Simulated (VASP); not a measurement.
# RbGdS2 (R-3m) in VASP: a series of runs, part 2 of 2

VASP 6.6.1. Earlier steps stand in the parts before.

### Step 6. Single point, PBEsol+U, collinear spin, ferromagnetic start

File INCAR:

```
SYSTEM = RbGdS2
ALGO = Normal
EDIFF = 1E-6
ENCUT = 520
GGA = PS
ISIF = 2
ISMEAR = 0
ISPIN = 2
LASPH = .True.
LCHARG = .False.
LDAU = .True.
LDAUJ = 0 0.9 0
LDAUL = -1 3 -1
LDAUPRINT = 1
LDAUTYPE = 1
LDAUU = 0 7 0
LMAXMIX = 6
LORBIT = 11
LREAL = .False.
LWAVE = .False.
MAGMOM = 0 5.49 -0.03 -0.03
NBANDS = 32
NELM = 150
PREC = Accurate
SIGMA = 0.05
```

File KPOINTS:

```
k-points
0
Gamma
  5 5 5
  0 0 0
```

File POSCAR:

```
RbGdS2
1.0
    2.0707520200      1.1955492400      7.5176200300
   -2.0707520200      1.1955492400      7.5176200300
    0.0000000000     -2.3910984700      7.5176200300
Rb Gd S
1 1 2
Direct
    0.5000000000      0.5000000000      0.5000000000
    0.0000000000      0.0000000000      0.0000000000
    0.2667000000      0.2667000000      0.2667000000
    0.7333000000      0.7333000000      0.7333000000
```

Potentials or basis: VASP PAW PBE potentials, release 64 (Rb_sv, Gd, S).

On the command line:

```sh
$ cat potpaw_PBE.64/Rb_sv/POTCAR potpaw_PBE.64/Gd/POTCAR potpaw_PBE.64/S/POTCAR > POTCAR
$ mpirun -np 1 vasp_std > vasp.out
```

OUTCAR:

```text
SYSTEM = RbGdS2
   EDIFF = 1E-6
   ENCUT = 520
   GGA = PS
   ISIF = 2
   ISMEAR = 0
   ISPIN = 2
   LASPH = .True.
   LORBIT = 11
   LREAL = .False.
   NELM = 150
   PREC = Accurate

 ion  position               nearest neighbor table
   1  0.500  0.500  0.500-   3 3.29   4 3.29   3 3.29   3 3.29   4 3.29   4 3.29   2 4.45   2 4.45
                             2 4.45   2 4.45   2 4.45   2 4.45
   2  0.000  0.000  0.000-   4 2.82   3 2.82   4 2.82   4 2.82   3 2.82   3 2.82   1 4.45   1 4.45
                             1 4.45   1 4.45   1 4.45   1 4.45
   3  0.267  0.267  0.267-   2 2.82   2 2.82   2 2.82   1 3.29   1 3.29   1 3.29
   4  0.733  0.733  0.733-   2 2.82   2 2.82   2 2.82   1 3.29   1 3.29   1 3.29

  LATTYP: Found a trigonal (rhomboedric) cell.
 ALAT       =     7.8887237770
 COS(alpha) =     0.8621925539

  Lattice vectors:

 A1 = (   2.0707520200,   1.1955492400,   7.5176200300)
 A2 = (  -2.0707520200,   1.1955492400,   7.5176200300)
 A3 = (   0.0000000000,  -2.3910984700,   7.5176200300)

Analysis of symmetry for initial positions (statically):
=====================================================================
 Subroutine PRICEL returns:
 Original cell was already a primitive cell.

 Routine SETGRP: Setting up the symmetry group for a
 trigonal (rhombohedral) supercell.

 Subroutine GETGRP returns: Found 12 space group operations
 (whereof 12 operations were pure point group operations)
 out of a pool of 12 trial point group operations.

The static configuration has the point symmetry D_3d.

Analysis of symmetry for dynamics (positions and initial velocities):
=====================================================================
 Subroutine PRICEL returns:
 Original cell was already a primitive cell.

 Routine SETGRP: Setting up the symmetry group for a
 trigonal (rhombohedral) supercell.

[... 209 lines left out ...]
 E-fermi :   1.8740     XC(G=0):  -9.1388

 val. band max:        1.5240211832   @ k =   0.0000   0.0000   0.0000
 cond. band min:       3.5889792145   @ k =  -0.4000  -0.4000   0.2000
 fundamental gap:      2.0649580314
 Fermi energy:         1.8740478060

 spin component 1

 k-point     1 :       0.0000    0.0000    0.0000
  band No.  band energies     occupation
      1     -42.6545      1.00000
      2     -24.0242      1.00000
      3     -20.0552      1.00000
      4     -19.8988      1.00000
      5     -19.8988      1.00000
      6      -9.6655      1.00000
[... 635 lines left out ...]
     30       7.5029      0.00000
     31       8.3659      0.00000
 Fermi energy:         1.8740478060

 spin component 2

 k-point     1 :       0.0000    0.0000    0.0000
  band No.  band energies     occupation
      1     -39.5115      1.00000
      2     -24.0257      1.00000
      3     -17.8887      1.00000
      4     -17.6731      1.00000
      5     -17.6731      1.00000
      6      -9.6626      1.00000
[... 635 lines left out ...]
     30       7.7135      0.00000
     31       8.6278      0.00000
 [bands above 31 left out]

------------------------ aborting loop because EDIFF is reached ----------------------------------------

  FORCE on cell =-STRESS in cart. coord.  units (eV):
  Direction    XX          YY          ZZ          XY          YZ          ZX
  --------------------------------------------------------------------------------------
  -------------------------------------------------------------------------------------
  Total       -1.5643094     -1.5643094     -0.7558443      0.0000000     -0.0000000      0.0000000
  in kB      -22.4442997    -22.4442997    -10.8446552      0.0000000     -0.0000000      0.0000000
  external PRESSURE =     -18.5777515 kB  Pullay stress =       0.0000000 kB

 VOLUME and BASIS-vectors are now :
 -----------------------------------------------------------------------------
  energy-cutoff  :      520.00
  volume of cell :      111.67
      direct lattice vectors                 reciprocal lattice vectors
     2.070752020  1.195549240  7.517620030     0.241458173  0.139405941  0.044340274
    -2.070752020  1.195549240  7.517620030    -0.241458173  0.139405941  0.044340274
     0.000000000 -2.391098470  7.517620030     0.000000000 -0.278811883  0.044340274

 POSITION                                       TOTAL-FORCE (eV/Angst)
 -----------------------------------------------------------------------------------
      0.00000      0.00000     11.27643         0.000000      0.000000      0.000000
      0.00000      0.00000      0.00000         0.000000      0.000000      0.000000
      0.00000      0.00000      6.01485         0.000000      0.000000      0.375011
      0.00000      0.00000     16.53801         0.000000     -0.000000     -0.375011
 -----------------------------------------------------------------------------------
    total drift:                                0.000000      0.000000      0.000000

  FREE ENERGIE OF THE ION-ELECTRON SYSTEM (eV)
  ---------------------------------------------------
  free  energy   TOTEN  =       -28.9206072346 eV

  energy  without entropy=      -28.9206072346  energy(sigma->0) =      -28.92060723

 total charge

# of ion       s       p       d       f       tot
--------------------------------------------------
    1        1.942   5.347   0.036   0.000   7.326
    2        2.026   5.619   0.451   6.969  15.065
    3        1.316   2.421   0.000   0.000   3.737
    4        1.316   2.421   0.000   0.000   3.737
--------------------------------------------------
tot          6.600  15.808   0.487   6.969  29.865

 magnetization (x)

# of ion       s       p       d       f       tot
--------------------------------------------------
    1       -0.000  -0.001  -0.000   0.000  -0.001
    2       -0.004  -0.077   0.049   6.903   6.871
    3       -0.002  -0.030   0.000   0.000  -0.032
    4       -0.002  -0.030   0.000   0.000  -0.032
--------------------------------------------------
tot         -0.009  -0.138   0.049   6.903   6.805
```

Wall time 4.1 min (1 thread of Intel Xeon 6975P-C (Granite Rapids), shared host); peak memory 0.73 GiB.

Results:

```yaml
Free_energy: -28.9206 eV
Pressure: -1.9 GPa
Largest_force: 0.375 eV/Å
Band_gap_on_the_k_mesh: 2.06 eV (least direct gap 2.57 eV)
Net_moment: 7.00 μB per cell
Site_moments: Rb -0.00; Gd +6.87; S -0.03 μB
Valence_electrons_inside_the_program's_atomic_spheres: Rb 7.33; Gd 15.06; S 3.74
```

Forces in eV/Å, atoms in the order of the input:
```
Rb   0.000  0.000  0.000
Gd   0.000  0.000  0.000
S    0.000  0.000  0.375
S    0.000  0.000 -0.375
```

Stress tensor (GPa, compression positive):
```
-2.24  0.00  0.00
 0.00 -2.24  0.00
 0.00  0.00 -1.08
```

Eigenvalues of the final occupation matrices:
```csv
site,spin,trace,eigenvalues
site 2 f,1,6.94,0.99 0.99 0.99 0.99 0.99 0.99 0.99
site 2 f,2,0.03,0.00 0.00 0.00 0.00 0.01 0.01 0.01
```

Caveat: the PAW data sets were made with another functional, which shifts forces and pressure a little; spin-orbit coupling is left out, which moves the levels of the heavy elements; an odd mesh through Γ misses points on the zone boundary, where band edges can lie; a cell with one magnetic atom can't hold antiferromagnetic order, which such compounds often take.
